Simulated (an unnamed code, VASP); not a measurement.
Two plane-wave programs on BiN

POSCAR

```
BiN
1.0
    0.0000000000      2.7832670000      2.7832670000
    2.7832670000      0.0000000000      2.7832670000
    2.7832670000      2.7832670000      0.0000000000
N Bi
1 1
Direct
    0.0000000000      0.0000000000      0.0000000000
    0.5000000000      0.5000000000      0.5000000000
```

File INCAR.step1:

```
PREC = Accurate ; ENCUT = 520
EDIFF = 1E-5 ; ISMEAR = -1
SIGMA = 0.06 ; LREAL = F
LASPH = T ; NELM = 150
ALGO = Normal ; ISIF = 2
LWAVE = T ; LCHARG = F
MAGMOM = 0 0 0 0 0 0 ; LORBIT = 11
LSORBIT = T ; GGA_COMPAT = F
LORBMOM = T ; GGA = PE
NBANDS = 32
```

The input INCAR.step2:

```
PREC = Accurate ; ENCUT = 520
EDIFF = 1E-6 ; ISMEAR = -1
SIGMA = 0.06 ; LREAL = F
LASPH = T ; NELM = 150
ALGO = Normal ; ISIF = 2
LWAVE = F ; LCHARG = F
MAGMOM = 0 0 0 0 0 0 ; LORBIT = 11
LSORBIT = T ; GGA_COMPAT = F
LORBMOM = T ; GGA = PE
LHFCALC = T ; HFSCREEN = 0.2079
PRECFOCK = Normal ; ISTART = 1
NBANDS = 32
```

File KPOINTS:

```
Automatic mesh
0
Gamma
  3 3 3
```

Input for the unnamed code:

```yaml
crystal:
  lattice:
    - [0.0, 2.783267, 2.783267]
    - [2.783267, 0.0, 2.783267]
    - [2.783267, 2.783267, 0.0]
  atoms:
    - { symbol: "N", position: [0.0, 0.0, 0.0] }
    - { symbol: Bi, position: [0.5, 0.5, 0.5] }
kpoints:
  mp_grid: { grid: [3, 3, 3], shift: [0, 0, 0] }
magnetization:
  noncollinear: true
  spin_orbit: true
scf:
  occupations: { method: fermi_dirac, width: 0.06 }
hamiltonian:
  pseudopotentials: { kind: paw_fr }
  xc: hse06
basis:
  ecutwfc: 420
  fft_grid_basis: typed
output:
  forces: true
  stress: true
  eigenvalues: true
  bader: true
  populations: true
  elf: true
  write_potential: true
  volumetric_format: npy
  dos:
    e_range: [-12, 8]
    de: 0.05
    projected: { site_lists: { Bi: [Bi], "N": ["N"] } }
    method: { smearing: { sigma: 0.1, scheme: gaussian } }
```

The cell was built by a generator and needn't be a form met in nature.

Alike in both runs: task single point; functional HSE06; k mesh 3 × 3 × 3; occupations fermi-dirac, width 0.06 eV; non-collinear spin, spin-orbit coupling.

|  | VASP | unnamed code |
| --- | --- | --- |
| version | VASP 6.6.1 | unnamed code |
| potentials or method | VASP PAW PBE potentials, release 64 (N, Bi_d) | PAW plane waves |
| plane-wave cutoff (eV) | 520 | 420 |
| valence electrons in the cell | 20 | 20 |

|  | VASP | unnamed code | unnamed code less VASP |
| --- | --- | --- | --- |
| pressure (GPa) | -22.1 | -21.6 | +0.51 |
| net moment per atom (μB) | 0.00 | 0.00 | 0.000 |

The unnamed code warned: «stress_exchange_threshold_loose».

Caveats: the k mesh is coarse (spacing up to 0.65 Å⁻¹), so the values aren't converged, least of all with exact exchange; so large a pressure means that the cell lies far from this level's equilibrium, or that cutoff or potentials fall short (VASP); the potentials were made for another functional, which shifts forces and pressure (VASP).
